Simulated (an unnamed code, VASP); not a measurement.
# WSeS: VASP beside the unnamed code

Wanted: the spread between two codes on one cell, functional and k mesh. The cell is taken from a series of runs on this material, whose earlier steps may have relaxed, scaled, displaced or heated it; both programs get it as it stands.

Method: plane waves, with VASP 6.6.1 beside it; PBEsol, in the unnamed code.

**1. The structure**

The cell holds 3 atoms: 1 W, 1 S and 1 Se. Its edges and angles: a = 3.303 Å, b = 3.303 Å, c = 30.400 Å, α = 90.0°, β = 90.0°, γ = 120.0°. Vacuum lies along c.

Structure file:

```xyz
3
Lattice="3.3032 0.0000 0.0000 -1.6516 2.8607 0.0000 0.0000 0.0000 30.4000" Properties=species:S:1:pos:R:3
W     0.0000    1.9071   10.0240
S     1.6516    0.9536   11.5229
Se    1.6516    0.9536    8.3531
```

**2. VASP: zone-centre phonons, PBEsol, pair 1**

Second derivatives magnify differences that forces hide, and they need a tight electronic threshold.

Lines of VASP's logs that name or quote its potential files are left out.

Input file INCAR:

```
SYSTEM = WSeS
PREC = Accurate
ENCUT = 600
EDIFF = 1E-08
NELM = 120
ISMEAR = 0
SIGMA = 0.01
LREAL = .FALSE.
ALGO = Normal
GGA = PS
NBANDS = 15
LASPH = .TRUE.
LORBIT = 11
LWAVE = .FALSE.
LCHARG = .FALSE.
ISIF = 2
IBRION = 8
GGA_COMPAT = .FALSE.
EFERMI = MIDGAP
NELMDL = -8
KPAR = 2
```

Input file POSCAR:

```
WSeS
1.0
    3.3032061050      0.0000000000      0.0000000000
   -1.6516030525      2.8606604009      0.0000000000
    0.0000000000      0.0000000000     30.4000000000
W S Se
1 1 1
Direct
    0.3333333333      0.6666666667      0.3297372128
    0.6666666666      0.3333333334      0.3790439123
    0.6666666666      0.3333333334      0.2747715063
```

Input file KPOINTS:

```
Automatic mesh
0
Gamma
12 12 1
0 0 0
```

PAW data sets: W, S and Se (PBE family, release 64).

Launch:

```bash
$ mpirun -np 2 vasp_std
```

Numbers of over 12 decimals in the logs are rounded to 6 here.

What it wrote:

```text
[banner, memory and clock lines left out]
running    2 mpi-ranks, on    1 nodes
 distrk:  each k-point on    1 cores,    2 groups
 distr:  one band on    1 cores,    1 groups

 POSCAR found type information on POSCAR W S Se
 POSCAR found :  3 types and       3 ions
|                                                                             |
|               ----> ADVICE to this user running VASP <----                  |
|                                                                             |
|     You enforced a specific xc type in the INCAR file but a different       |
|     [... a line on the potential file left out ...]
|     I HOPE YOU KNOW WHAT YOU ARE DOING!                                     |
|                                                                             |

 LDA part: xc-table for (Slater+PW92), standard interpolation
 POSCAR, INCAR and KPOINTS ok, starting setup
 FFT: planning ... GRIDC
 FFT: planning ... GRID_SOFT
 FFT: planning ... GRID
 WAVECAR not read
 entering main loop
       N       E                     dE             d eps       ncg     rms          rms(c)
DAV:   1     0.142452310207E+03    0.14245E+03   -0.59748E+03   570   0.935E+02
DAV:   2    -0.570168343966E+01   -0.14815E+03   -0.13661E+03   943   0.161E+02
DAV:   3    -0.250529297409E+02   -0.19351E+02   -0.19207E+02   822   0.725E+01
DAV:   4    -0.254794396446E+02   -0.42651E+00   -0.42448E+00   746   0.138E+01
DAV:   5    -0.254889286666E+02   -0.94890E-02   -0.94851E-02   775   0.196E+00
DAV:   6    -0.254892781187E+02   -0.34945E-03   -0.34944E-03   775   0.387E-01
DAV:   7    -0.254892930263E+02   -0.14908E-04   -0.14907E-04   811   0.761E-02
DAV:   8    -0.254892938097E+02   -0.78342E-06   -0.78337E-06   806   0.171E-02    0.242E+01
DAV:   9    -0.244125287501E+02    0.10768E+01   -0.30473E+00   862   0.127E+01    0.989E+00
DAV:  10    -0.242750936680E+02    0.13744E+00   -0.10353E+00   759   0.818E+00    0.550E+00
DAV:  11    -0.241949363393E+02    0.80157E-01   -0.15506E-01   738   0.341E+00    0.736E-01
DAV:  12    -0.241939180481E+02    0.10183E-02   -0.27066E-02   801   0.110E+00    0.297E-01
DAV:  13    -0.241926504482E+02    0.12676E-02   -0.45285E-03   773   0.500E-01    0.183E-01
DAV:  14    -0.241926169007E+02    0.33547E-04   -0.52614E-04   794   0.184E-01    0.771E-02
[...]
DAV:  24    -0.241929756586E+02   -0.47777E-05   -0.10493E-07   738   0.955E-04    0.184E-04
DAV:  25    -0.241929779809E+02   -0.23222E-05   -0.51962E-08   735   0.546E-04    0.162E-04
DAV:  26    -0.241929788231E+02   -0.84225E-06   -0.76295E-09   676   0.247E-04    0.154E-04
DAV:  27    -0.241929797905E+02   -0.96737E-06   -0.19044E-08   658   0.399E-04    0.892E-05
DAV:  28    -0.241929799235E+02   -0.13306E-06    0.11314E-10   677   0.156E-04    0.990E-05
DAV:  29    -0.241929799956E+02   -0.72101E-07    0.38021E-10   600   0.581E-05    0.313E-05
DAV:  30    -0.241929800235E+02   -0.27839E-07    0.59537E-10   565   0.499E-05    0.380E-05
DAV:  31    -0.241929800328E+02   -0.92805E-08    0.69088E-10   600   0.296E-05
   1 F= -.24192980E+02 E0= -.24192980E+02  d E =0.000000E+00
 Linear response reoptimize wavefunctions to high precision
DAV:   1    -0.241929800346E+02   -0.18215E-08    0.70977E-10   544   0.142E-05
DAV:   2    -0.241929800346E+02   -0.53660E-10    0.72910E-10   621   0.573E-06
 Linear response DOF=           6
 Linear response progress:
  Degree of freedom:   1/  6
       N       E                     dE             d eps       ncg     rms          rms(c)
RMM:   1    -0.115016264490E+00   -0.11502E+00   -0.10390E-01  4049   0.176E+00
RMM:   2    -0.110416259787E+00    0.46000E-02   -0.32804E-03  3446   0.355E-01    0.173E-01
RMM:   3    -0.109897214318E+00    0.51905E-03   -0.30980E-04  3507   0.940E-02    0.104E-01
RMM:   4    -0.109738298205E+00    0.15892E-03   -0.36608E-04  3421   0.113E-01    0.133E-02
RMM:   5    -0.109773566168E+00   -0.35268E-04   -0.59143E-06  3896   0.156E-02    0.361E-03
RMM:   6    -0.109782365579E+00   -0.87994E-05   -0.29323E-07  3944   0.321E-03    0.602E-04
RMM:   7    -0.109779423941E+00    0.29416E-05    0.26560E-08  4034   0.866E-04    0.176E-04
RMM:   8    -0.109778549469E+00    0.87447E-06    0.87854E-08  4079   0.228E-04    0.584E-05
RMM:   9    -0.109778418504E+00    0.13096E-06    0.71840E-09  4080   0.630E-05    0.288E-05
RMM:  10    -0.109778393826E+00    0.24678E-07    0.19377E-08  3958   0.445E-05    0.486E-06
RMM:  11    -0.109778413419E+00   -0.19593E-07    0.67800E-09  4277   0.117E-05    0.297E-06
RMM:  12    -0.109778427771E+00   -0.14352E-07    0.19418E-09  3936   0.759E-06    0.704E-07
RMM:  13    -0.109778430934E+00   -0.31629E-08    0.65407E-10  3626   0.350E-06    0.352E-07
 first order change of Fermi-energy  -0.26046E-03
 force on displaced ion       1 direction 1 : -19.217  -0.001   0.000
 Linear response progress:
  Degree of freedom:   2/  6
       N       E                     dE             d eps       ncg     rms          rms(c)
RMM:   1    -0.160656915595E+00   -0.16066E+00   -0.12966E-01  1155   0.193E+00
RMM:   2    -0.149100154881E+00    0.11557E-01   -0.57329E-03   897   0.493E-01    0.175E-01
RMM:   3    -0.148368018981E+00    0.73214E-03   -0.52553E-04   956   0.130E-01    0.104E-01
RMM:   4    -0.148213219434E+00    0.15480E-03   -0.41064E-04   916   0.111E-01    0.354E-02
[...]
Linear response progress:
  Degree of freedom:   3/  6
       N       E                     dE             d eps       ncg     rms          rms(c)
RMM:   1    -0.961012316833E-01   -0.96101E-01    0.17369E-02  5390   0.210E+00
RMM:   2    -0.947007335100E-01    0.14005E-02   -0.24026E-03  3546   0.381E-01    0.134E-01
RMM:   3    -0.948810558124E-01   -0.18032E-03   -0.12224E-04  3655   0.705E-02    0.771E-02
RMM:   4    -0.951403028354E-01   -0.25925E-03   -0.75778E-05  3740   0.449E-02    0.145E-02
RMM:   5    -0.950890514635E-01    0.51251E-04   -0.33258E-06  3986   0.103E-02    0.535E-03
RMM:   6    -0.950658033491E-01    0.23248E-04   -0.46927E-07  3934   0.348E-03    0.241E-03
RMM:   7    -0.950752800868E-01   -0.94767E-05   -0.24328E-08  3875   0.140E-03    0.545E-04
RMM:   8    -0.950738759783E-01    0.14041E-05    0.46525E-07  4051   0.336E-04    0.127E-04
RMM:   9    -0.950732098934E-01    0.66608E-06   -0.55522E-08  4027   0.983E-05    0.687E-05
RMM:  10    -0.950732408721E-01   -0.30979E-07    0.21788E-09  4108   0.320E-05    0.896E-06
RMM:  11    -0.950732804980E-01   -0.39626E-07    0.26894E-08  4167   0.124E-05    0.568E-06
RMM:  12    -0.950732794094E-01    0.10887E-08    0.39917E-08  3809   0.773E-06    0.983E-07
 first order change of Fermi-energy   0.13404E-03
 force on displaced ion       2 direction 1 :  -9.846  -0.000   0.000
 Linear response progress:
  Degree of freedom:   4/  6
       N       E                     dE             d eps       ncg     rms          rms(c)
RMM:   1    -0.155226020993E+00   -0.15523E+00    0.22285E-02  1338   0.214E+00
RMM:   2    -0.151844808656E+00    0.33812E-02   -0.32309E-03   916   0.412E-01    0.321E-01
RMM:   3    -0.151716555826E+00    0.12825E-03   -0.38962E-04   957   0.122E-01    0.233E-01
RMM:   4    -0.151844430849E+00   -0.12788E-03   -0.25542E-04   944   0.729E-02    0.443E-02
RMM:   5    -0.151816145239E+00    0.28286E-04   -0.10088E-04   945   0.500E-02    0.155E-02
RMM:   6    -0.151820011949E+00   -0.38667E-05   -0.35029E-06   947   0.114E-02    0.410E-03
RMM:   7    -0.151819823291E+00    0.18866E-06   -0.46427E-07  1014   0.366E-03    0.175E-03
RMM:   8    -0.151821919540E+00   -0.20962E-05   -0.22952E-08  1016   0.701E-04    0.133E-03
RMM:   9    -0.151827975197E+00   -0.60557E-05   -0.35039E-08   954   0.782E-04    0.221E-04
RMM:  10    -0.151831025153E+00   -0.30500E-05    0.49309E-09  1008   0.449E-04    0.508E-04
RMM:  11    -0.151834534617E+00   -0.35095E-05    0.51248E-08  1063   0.607E-04    0.217E-04
RMM:  12    -0.151835469350E+00   -0.93473E-06    0.11309E-07  1064   0.193E-04    0.162E-04
RMM:  13    -0.151836140724E+00   -0.67137E-06    0.33904E-08  1092   0.221E-04    0.935E-05
RMM:  14    -0.151836082845E+00    0.57879E-07    0.27597E-07  1071   0.794E-05    0.294E-05
RMM:  15    -0.151836133760E+00   -0.50915E-07    0.28443E-09  1124   0.101E-04    0.184E-05
RMM:  16    -0.151836158604E+00   -0.24844E-07   -0.12103E-07  1055   0.222E-05    0.783E-06
RMM:  17    -0.151836210737E+00   -0.52133E-07    0.75697E-09  1118   0.392E-05    0.240E-06
RMM:  18    -0.151836213043E+00   -0.23053E-08    0.53652E-08   986   0.114E-05    0.195E-06
 first order change of Fermi-energy  -0.20564E+00
 force on displaced ion       2 direction 3 :   0.000   0.000 -17.055
 Linear response progress:
  Degree of freedom:   5/  6
       N       E                     dE             d eps       ncg     rms          rms(c)
RMM:   1    -0.712666982825E-01   -0.71267E-01    0.41967E-02  5314   0.150E+00
RMM:   2    -0.703999456359E-01    0.86675E-03   -0.19016E-03  3618   0.300E-01    0.960E-02
RMM:   3    -0.704804968008E-01   -0.80551E-04   -0.77624E-05  3666   0.484E-02    0.575E-02
RMM:   4    -0.706219808051E-01   -0.14148E-03   -0.32572E-05  3789   0.327E-02    0.724E-03
RMM:   5    -0.705861712292E-01    0.35810E-04   -0.13538E-06  3828   0.679E-03    0.207E-03
RMM:   6    -0.705761861645E-01    0.99851E-05   -0.11049E-07  4031   0.185E-03    0.566E-04
RMM:   7    -0.705795057569E-01   -0.33196E-05    0.63626E-09  3859   0.763E-04    0.149E-04
RMM:   8    -0.705790173198E-01    0.48844E-06    0.12035E-07  4063   0.167E-04    0.323E-05
RMM:   9    -0.705787776681E-01    0.23965E-06    0.34681E-08  4095   0.455E-05    0.129E-05
RMM:  10    -0.705786773648E-01    0.10030E-06    0.99789E-09  4042   0.196E-05    0.330E-06
RMM:  11    -0.705786778562E-01   -0.49132E-09   -0.13231E-08  4117   0.709E-06    0.265E-06
 first order change of Fermi-energy   0.11489E-03
 force on displaced ion       3 direction 1 :  -8.820  -0.000  -0.000
 Linear response progress:
  Degree of freedom:   6/  6
       N       E                     dE             d eps       ncg     rms          rms(c)
RMM:   1    -0.130055828896E+00   -0.13006E+00    0.69991E-02  1310   0.156E+00
RMM:   2    -0.128679398564E+00    0.13764E-02   -0.29038E-03   909   0.354E-01    0.259E-01
RMM:   3    -0.128517748706E+00    0.16165E-03   -0.32298E-04   957   0.106E-01    0.204E-01
RMM:   4    -0.128558221279E+00   -0.40473E-04   -0.28006E-04   963   0.747E-02    0.422E-02
RMM:   5    -0.128537688977E+00    0.20532E-04   -0.80064E-05   934   0.449E-02    0.116E-02
RMM:   6    -0.128544617024E+00   -0.69280E-05   -0.52215E-06   974   0.137E-02    0.263E-03
RMM:   7    -0.128546903129E+00   -0.22861E-05   -0.27928E-07   977   0.277E-03    0.104E-03
RMM:   8    -0.128549814015E+00   -0.29109E-05   -0.32147E-08  1004   0.769E-04    0.635E-04
RMM:   9    -0.128555815115E+00   -0.60011E-05   -0.94039E-08   937   0.108E-03    0.309E-04
RMM:  10    -0.128561932767E+00   -0.61177E-05   -0.16681E-07  1055   0.953E-04    0.193E-04
RMM:  11    -0.128564008608E+00   -0.20758E-05   -0.37135E-08  1090   0.529E-04    0.101E-04
RMM:  12    -0.128564979670E+00   -0.97106E-06    0.10155E-07  1076   0.301E-04    0.556E-05
RMM:  13    -0.128565185269E+00   -0.20560E-06    0.31315E-08  1095   0.323E-04    0.379E-05
RMM:  14    -0.128565199308E+00   -0.14039E-07    0.10548E-07  1105   0.897E-05    0.152E-05
RMM:  15    -0.128565280811E+00   -0.81504E-07   -0.62921E-09  1111   0.726E-05    0.117E-05
RMM:  16    -0.128565297165E+00   -0.16354E-07   -0.11819E-10  1124   0.580E-05    0.581E-06
RMM:  17    -0.128565335042E+00   -0.37876E-07    0.53649E-08  1089   0.281E-05    0.261E-06
RMM:  18    -0.128565330498E+00    0.45439E-08    0.53411E-08   979   0.103E-05    0.170E-06
 first order change of Fermi-energy  -0.91152E+00
 force on displaced ion       3 direction 3 :   0.000   0.000 -16.521
 Linear response finished
```

From OUTCAR (step 2):

```text
ion  position               nearest neighbor table
   1  0.333  0.667  0.330-   2 2.43   2 2.43   2 2.43   3 2.54   3 2.54   3 2.54
   2  0.667  0.333  0.379-   1 2.43   1 2.43   1 2.43
   3  0.667  0.333  0.275-   1 2.54   1 2.54   1 2.54

  LATTYP: Found a hexagonal cell.
 ALAT       =     3.3032061050
 C/A-ratio  =     9.2031798906

 Subroutine GETGRP returns: Found  6 space group operations
 (whereof  6 operations were pure point group operations)

The static configuration has the point symmetry C_3v.

 Found     19 irreducible k-points:

   k-points           NKPTS =     19   k-points in BZ     NKDIM =     19   number of bands    NBANDS=     15

   dimension x,y,z NGX =    28 NGY =   28 NGZ =  250
   dimension x,y,z NGXF=    56 NGYF=   56 NGZF=  500

   ENCUT  =  600.0 eV  44.10 Ry    6.64 a.u.   6.60  6.60 60.72*2*pi/ulx,y,z

   NELECT =      18.0000    total number of electrons

 k-points in reciprocal lattice and weights: Automatic mesh
   0.00000000  0.00000000  0.00000000       0.007
   0.08333333  0.00000000  0.00000000       0.042
   0.16666667  0.00000000  0.00000000       0.042
   0.25000000  0.00000000  0.00000000       0.042
   0.33333333  0.00000000  0.00000000       0.042
   0.41666667  0.00000000  0.00000000       0.042
   0.50000000  0.00000000  0.00000000       0.021
   0.08333333  0.08333333  0.00000000       0.042
   0.16666667  0.08333333  0.00000000       0.083
[...]
0.33333333  0.25000000  0.00000000       0.083
   0.33333333  0.33333333  0.00000000       0.014

 average (electrostatic) potential at core
       1 -48.8286       2 -94.7849       3 -61.4109

  Total       -2.7823054     -2.7823054     -0.1030270      0.0000000     -0.0000000      0.0000000
  in kB      -15.5181454    -15.5181454     -0.5746272      0.0000000     -0.0000000      0.0000000
  external PRESSURE =     -10.5369727 kB  Pullay stress =       0.0000000 kB

  energy-cutoff  :      600.00
  volume of cell :      287.26
      direct lattice vectors                 reciprocal lattice vectors
     3.303206105  0.000000000  0.000000000     0.302736181  0.174784815  0.000000000
    -1.651603053  2.860660401  0.000000000     0.000000000  0.349569631  0.000000000
     0.000000000  0.000000000 30.400000000     0.000000000  0.000000000  0.032894737

 POSITION                                       TOTAL-FORCE (eV/Angst)
 -----------------------------------------------------------------------------------
     -0.00000      1.90711     10.02401        -0.000000      0.000000      0.012195
      1.65160      0.95355     11.52293         0.000000     -0.000000     -0.036688
      1.65160      0.95355      8.35305        -0.000000      0.000000      0.024493
 -----------------------------------------------------------------------------------
    total drift:                                0.000000     -0.000000     -0.000043

 Eigenvectors and eigenvalues of the dynamical matrix
 ----------------------------------------------------

   1 f  =   12.257466 THz    77.015933 2PiTHz  408.865070 cm-1    50.692785 meV
             X         Y         Z           dx          dy          dz
     -0.000000  1.907107 10.024011    -0.000000   -0.000000   -0.396317
      1.651603  0.953553 11.522935     0.000000    0.000000    0.917899
      1.651603  0.953553  8.353054     0.000000    0.000000    0.019858

   2 f  =    9.609759 THz    60.379894 2PiTHz  320.547041 cm-1    39.742750 meV
             X         Y         Z           dx          dy          dz
     -0.000000  1.907107 10.024011     0.000004    0.462822    0.000000
      1.651603  0.953553 11.522935    -0.000007   -0.873751    0.000000
      1.651603  0.953553  8.353054    -0.000001   -0.149515    0.000000

   3 f  =    9.609759 THz    60.379894 2PiTHz  320.547041 cm-1    39.742750 meV
             X         Y         Z           dx          dy          dz
     -0.000000  1.907107 10.024011     0.462822   -0.000004   -0.000000
      1.651603  0.953553 11.522935    -0.873751    0.000007    0.000000
      1.651603  0.953553  8.353054    -0.149515    0.000001   -0.000000

   4 f  =    8.354356 THz    52.491970 2PiTHz  278.671334 cm-1    34.550826 meV
             X         Y         Z           dx          dy          dz
     -0.000000  1.907107 10.024011    -0.000000    0.000000    0.468465
      1.651603  0.953553 11.522935     0.000000    0.000000    0.220774
      1.651603  0.953553  8.353054     0.000000   -0.000000   -0.855453

   5 f  =    5.961936 THz    37.459948 2PiTHz  198.868777 cm-1    24.656575 meV
             X         Y         Z           dx          dy          dz
     -0.000000  1.907107 10.024011     0.000000   -0.402720   -0.000000
      1.651603  0.953553 11.522935     0.000000   -0.357506   -0.000000
      1.651603  0.953553  8.353054    -0.000001    0.842619   -0.000000

   6 f  =    5.961936 THz    37.459948 2PiTHz  198.868777 cm-1    24.656575 meV
             X         Y         Z           dx          dy          dz
     -0.000000  1.907107 10.024011    -0.402720   -0.000000    0.000000
      1.651603  0.953553 11.522935    -0.357506   -0.000000   -0.000000
      1.651603  0.953553  8.353054     0.842619    0.000001    0.000000

   7 f/i=    0.000483 THz     0.003033 2PiTHz    0.016101 cm-1     0.001996 meV
             X         Y         Z           dx          dy          dz
     -0.000000  1.907107 10.024011     0.000000   -0.000000    0.789603
      1.651603  0.953553 11.522935     0.000000   -0.000000    0.329728
      1.651603  0.953553  8.353054     0.000000   -0.000000    0.517500

   8 f/i=    0.000999 THz     0.006277 2PiTHz    0.033321 cm-1     0.004131 meV
             X         Y         Z           dx          dy          dz
     -0.000000  1.907107 10.024011     0.025664   -0.789274   -0.000000
      1.651603  0.953553 11.522935     0.010717   -0.329596   -0.000000
      1.651603  0.953553  8.353054     0.016813   -0.517065   -0.000000

   9 f/i=    0.000999 THz     0.006277 2PiTHz    0.033321 cm-1     0.004131 meV
             X         Y         Z           dx          dy          dz
     -0.000000  1.907107 10.024011    -0.789274   -0.025664    0.000000
      1.651603  0.953553 11.522935    -0.329596   -0.010717    0.000000
      1.651603  0.953553  8.353054    -0.517065   -0.016813    0.000000

 ELASTIC MODULI CONTR FROM IONIC RELAXATION (kBar)
 Direction    XX          YY          ZZ          XY          YZ          ZX
 --------------------------------------------------------------------------------
 XX         -82.8614    -60.4372   -195.0739     -0.0000      2.6776      0.0000
 YY         -60.4372    -82.8614   -195.0739      0.0000     -2.6776     -0.0000
 ZZ        -195.0739   -195.0739   -531.9049     -0.0000     -0.0000     -0.0000
 XY          -0.0000      0.0000     -0.0000    -11.2121      0.0000      2.2639
 YZ           2.6776     -2.6776     -0.0000      0.0000   -261.6293     -0.0000
 ZX           0.0000     -0.0000     -0.0000      2.2639     -0.0000   -225.3993
 --------------------------------------------------------------------------------
```

This run has no spin polarisation, so a moment on W, if there is one, isn't seen. The gap is read on the k-mesh alone, so it is an upper bound where the band edges lie off the mesh. Energies printed during the response cycles are not total energies of the cell. The PAW data sets were made with PBE, which is usual practice but a small mismatch for other functionals. The data set W keeps the semicore shell frozen, which is cheaper and a little less accurate.

[end of part 1 of 2]

[Lines on the potential files, build, host, timing and source positions are cut from VASP's logs without a mark.]

[Logs are printed without paths, hosts, clocks, repeated set-up lines and the standing remarks that a program may print on its own settings, such as how far it seeks lower states.]

[Hosts, paths, dates, database ids (printed as entryN), source tags and the programs' standing remarks are cut or masked in the printed files.]

[VASP runs that did not converge can be left out without a line of their own.]
